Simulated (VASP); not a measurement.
Output of a VASP run:

### OUTCAR
```
 ion  position               nearest neighbor table
   1  0.000  0.500  0.500-   2 2.63   3 2.63   4 2.63   3 2.63   4 2.63   2 2.63   4 2.63   4 2.63
                             2 2.63   3 2.63   3 2.63   2 2.63
   2  0.500  0.000  0.500-   1 2.63   3 2.63   4 2.63   3 2.63   4 2.63   1 2.63   3 2.63   3 2.63
                             1 2.63   4 2.63   4 2.63   1 2.63
   3  0.500  0.500  0.000-   1 2.63   2 2.63   4 2.63   1 2.63   2 2.63   2 2.63   4 2.63   2 2.63
                             1 2.63   4 2.63   1 2.63   4 2.63
   4  0.000  0.000  0.000-   1 2.63   2 2.63   3 2.63   1 2.63   2 2.63   1 2.63   3 2.63   1 2.63
                             2 2.63   3 2.63   2 2.63   3 2.63
  LATTYP: Found a simple cubic cell.
 ALAT       =     3.7169200925
 Subroutine PRICEL returns:
 Original cell was already a primitive cell.
 Subroutine GETGRP returns: Found 48 space group operations
The static configuration has the point symmetry O_h .
The dynamic configuration has the point symmetry O_h .
 Subroutine INISYM returns: Found 48 space group operations
 Subroutine IBZKPT returns following result:
 Found     35 irreducible k-points:

 Following reciprocal coordinates:
            Coordinates               Weight
  0.000000  0.000000  0.000000      1.000000
  0.125000  0.000000  0.000000      6.000000
  0.250000  0.000000  0.000000      6.000000
  0.375000  0.000000  0.000000      6.000000
  0.500000  0.000000  0.000000      3.000000
  0.125000  0.125000  0.000000     12.000000
  0.250000  0.125000  0.000000     24.000000
  0.375000  0.125000  0.000000     24.000000
  0.500000  0.125000  0.000000     12.000000
  0.250000  0.250000  0.000000     12.000000
  0.375000  0.250000  0.000000     24.000000
  0.500000  0.250000  0.000000     12.000000
  0.375000  0.375000  0.000000     12.000000
  0.500000  0.375000  0.000000     12.000000
  0.500000  0.500000  0.000000      3.000000
  0.125000  0.125000  0.125000      8.000000
  0.250000  0.125000  0.125000     24.000000
  0.375000  0.125000  0.125000     24.000000
  0.500000  0.125000  0.125000     12.000000
  0.250000  0.250000  0.125000     24.000000
  0.375000  0.250000  0.125000     48.000000
  0.500000  0.250000  0.125000     24.000000
  0.375000  0.375000  0.125000     24.000000
  0.500000  0.375000  0.125000     24.000000
  0.500000  0.500000  0.125000      6.000000
  0.250000  0.250000  0.250000      8.000000
  0.375000  0.250000  0.250000     24.000000
  0.500000  0.250000  0.250000     12.000000
  0.375000  0.375000  0.250000     24.000000
  0.500000  0.375000  0.250000     24.000000
  0.500000  0.500000  0.250000      6.000000
  0.375000  0.375000  0.375000      8.000000
  0.500000  0.375000  0.375000     12.000000
  0.500000  0.500000  0.375000      6.000000
  0.500000  0.500000  0.500000      1.000000
   k-points           NKPTS =     35   k-points in BZ     NKDIM =     35   number of bands    NBANDS=     26
   number of dos      NEDOS =    301   number of ions     NIONS =      4
   total plane-waves  NPLWV =  21952
   dimension x,y,z NGX =    28 NGY =   28 NGZ =   28
   dimension x,y,z NGXF=    56 NGYF=   56 NGZF=   56
   ions per type =               3   1
   PREC   = accura    normal or accurate (medium, high low for compatibility)
   ISTART =      0    job   : 0-new  1-cont  2-samecut
   ICHARG =      2    charge: 1-file 2-atom 10-const
   ISPIN  =      1    spin polarized calculation?
   LNONCOLLINEAR =      F non collinear calculations
   LSORBIT =      F    spin-orbit coupling
   INIWAV =      1    electr: 0-lowe 1-rand  2-diag
   ENCUT  =  520.0 eV  38.22 Ry    6.18 a.u.   6.91  6.91  6.91*2*pi/ulx,y,z
   NELM   =    100;   NELMIN=  2; NELMDL= -5     # of ELM steps
   EDIFF  = 0.1E-05   stopping-criterion for ELM
   LREAL  =      F    real-space projection
   NLSPLINE    = F    spline interpolate recip. space projectors
   LMAXMIX     =    6 max onsite mixed and CHGCAR
   VOSKOWN=      0    Vosko Wilk Nusair interpolation
   EDIFFG = -.2E-01   stopping-criterion for IOM
   NSW    =     60    number of steps for IOM
   NBLOCK =      1;   KBLOCK =     60    inner block; outer block
...
```

File OSZICAR:
```
       N       E                     dE             d eps       ncg     rms          rms(c)
DAV:   1     0.358881569381E+03    0.35888E+03   -0.20666E+04  1884   0.276E+03
DAV:   2     0.181455973885E+02   -0.34074E+03   -0.33136E+03  1820   0.450E+02
DAV:   3    -0.160568730530E+02   -0.34202E+02   -0.32666E+02  2262   0.180E+02
DAV:   4    -0.171735591464E+02   -0.11167E+01   -0.11112E+01  2570   0.370E+01
DAV:   5    -0.171859919527E+02   -0.12433E-01   -0.12424E-01  2682   0.330E+00    0.161E+01
DAV:   6    -0.155789657487E+02    0.16070E+01   -0.25769E+01  2088   0.116E+02    0.724E+00
DAV:   7    -0.145523438973E+02    0.10266E+01   -0.67230E+00  2248   0.851E+01    0.526E+00
DAV:   8    -0.145324208032E+02    0.19923E-01   -0.44045E-01  2638   0.894E+00    0.339E+00
DAV:   9    -0.145319981788E+02    0.42262E-03   -0.29778E-01  2800   0.134E+01    0.198E+00
DAV:  10    -0.145040363777E+02    0.27962E-01   -0.13676E-01  2966   0.100E+01    0.172E-01
DAV:  11    -0.145049302170E+02   -0.89384E-03   -0.12149E-02  2574   0.123E+00    0.223E-01
DAV:  12    -0.145047604184E+02    0.16980E-03   -0.36003E-04  2780   0.247E-01    0.785E-02
DAV:  13    -0.145047269839E+02    0.33435E-04   -0.19151E-04  2800   0.162E-01    0.109E-02
DAV:  14    -0.145047269502E+02    0.33671E-07   -0.13934E-05  1908   0.436E-02    0.698E-03
DAV:  15    -0.145047270533E+02   -0.10301E-06   -0.17716E-07  1014   0.823E-03
   1 F= -.17092123E+02 E0= -.17091424E+02  d E =-.170921E+02
       N       E                     dE             d eps       ncg     rms          rms(c)
DAV:   1    -0.146044992647E+02   -0.99772E-01   -0.12347E+00  2038   0.210E+01    0.216E+00
DAV:   2    -0.145538984959E+02    0.50601E-01   -0.60278E-01  1954   0.188E+01    0.924E-01
DAV:   3    -0.145317379332E+02    0.22161E-01   -0.13718E-01  2056   0.105E+01    0.480E-01
DAV:   4    -0.145302135949E+02    0.15243E-02   -0.56779E-03  2752   0.140E+00    0.334E-01
DAV:   5    -0.145295270875E+02    0.68651E-03   -0.30070E-03  2872   0.132E+00    0.134E-01
DAV:   6    -0.145293660734E+02    0.16101E-03   -0.57889E-04  2788   0.449E-01    0.508E-02
DAV:   7    -0.145293570346E+02    0.90388E-05   -0.16287E-04  2808   0.188E-01    0.114E-02
DAV:   8    -0.145293579152E+02   -0.88065E-06   -0.15448E-05  2176   0.464E-02    0.247E-03
DAV:   9    -0.145293578207E+02    0.94516E-07   -0.38518E-07   958   0.117E-02
   2 F= -.17091964E+02 E0= -.17091364E+02  d E =0.158446E-03
       N       E                     dE             d eps       ncg     rms          rms(c)
DAV:   1    -0.145394040909E+02   -0.10046E-01   -0.36810E-01  2024   0.113E+01    0.121E+00
DAV:   2    -0.145247793215E+02    0.14625E-01   -0.19369E-01  1986   0.106E+01    0.545E-01
DAV:   3    -0.145171110440E+02    0.76683E-02   -0.45040E-02  2056   0.625E+00    0.250E-01
DAV:   4    -0.145167565888E+02    0.35446E-03   -0.19835E-03  2762   0.704E-01    0.186E-01
DAV:   5    -0.145165565379E+02    0.20005E-03   -0.90851E-04  2846   0.717E-01    0.658E-02
DAV:   6    -0.145165084926E+02    0.48045E-04   -0.15411E-04  2774   0.221E-01    0.317E-02
DAV:   7    -0.145165023862E+02    0.61063E-05   -0.50484E-05  2816   0.110E-01    0.488E-03
DAV:   8    -0.145165016960E+02    0.69017E-06   -0.47712E-06  1680   0.242E-02
   3 F= -.17092637E+02 E0= -.17091983E+02  d E =-.513939E-03
```

OUTCAR:
```
------------------------ aborting loop because EDIFF is reached ----------------------------------------
 Edisp (eV)   -2.57613
  FORCE on cell =-STRESS in cart. coord.  units (eV):
  Direction    XX          YY          ZZ          XY          YZ          ZX
  --------------------------------------------------------------------------------------
  Total       0.00045     0.00045     0.00045    -0.00000    -0.00000     0.00000
  in kB       0.01390     0.01390     0.01390    -0.00000    -0.00000     0.00000
  external pressure =        0.01 kB  Pullay stress =        0.00 kB
  volume of cell :       51.57
      direct lattice vectors                 reciprocal lattice vectors
     3.722313325  0.000000000 -0.000000000     0.268650141 -0.000000000  0.000000000
     0.000000000  3.722313325  0.000000000    -0.000000000  0.268650141 -0.000000000
    -0.000000000  0.000000000  3.722313325     0.000000000 -0.000000000  0.268650141
  FREE ENERGIE OF THE ION-ELECTRON SYSTEM (eV)
  ---------------------------------------------------
  free  energy   TOTEN  =       -17.0926366049 eV

  energy  without entropy=      -17.0906758709  energy(sigma->0) =      -17.09198303

 reached required accuracy - stopping structural energy minimisation
```
(Selected blocks of OUTCAR.)

### POSCAR
```
Cu3Au
1
    3.7169200925     0.0000000000    -0.0000000000
    0.0000000000     3.7169200925     0.0000000000
    0.0000000000     0.0000000000     3.7169200925
Cu Au
3 1
Direct
  0.0000000000   0.5000000000   0.5000000000
  0.5000000000   0.0000000000   0.5000000000
  0.5000000000   0.5000000000   0.0000000000
  0.0000000000   0.0000000000   0.0000000000
```

Problem. Write an INCAR and KPOINTS that could have produced this output.

Solution. One answer among several that fit: the input of the run itself, PBE GGA with D3 dispersion (zero damping), plane waves, VASP's PBE PAW potentials (set 64).

**INCAR**
```
# general
SYSTEM  = Cu3Au
PREC    = Accurate
ENCUT   = 520
LREAL   = F
LASPH   = T

# electronic loop
EDIFF   = 1E-6
NELM    = 100
ALGO    = Normal
LMAXMIX = 6

# smearing
ISMEAR  = 1
SIGMA   = 0.1

# functional
GGA     = PE
IVDW    = 11

# ions
IBRION  = 2
NSW     = 60
ISIF    = 3
EDIFFG  = -0.02

# output
LWAVE   = F
LCHARG  = F
```

File KPOINTS:
```
Regular mesh
0
gamma
8 8 8
```

POTCAR, in this order: Cu Au (PBE.64 set). Program: vasp_std.

The compound is Cu3Au in the L1_2 structure. This run relaxes it. Symmetry was kept, so distortions that lower it aren't found. The start is the result of an earlier pass.
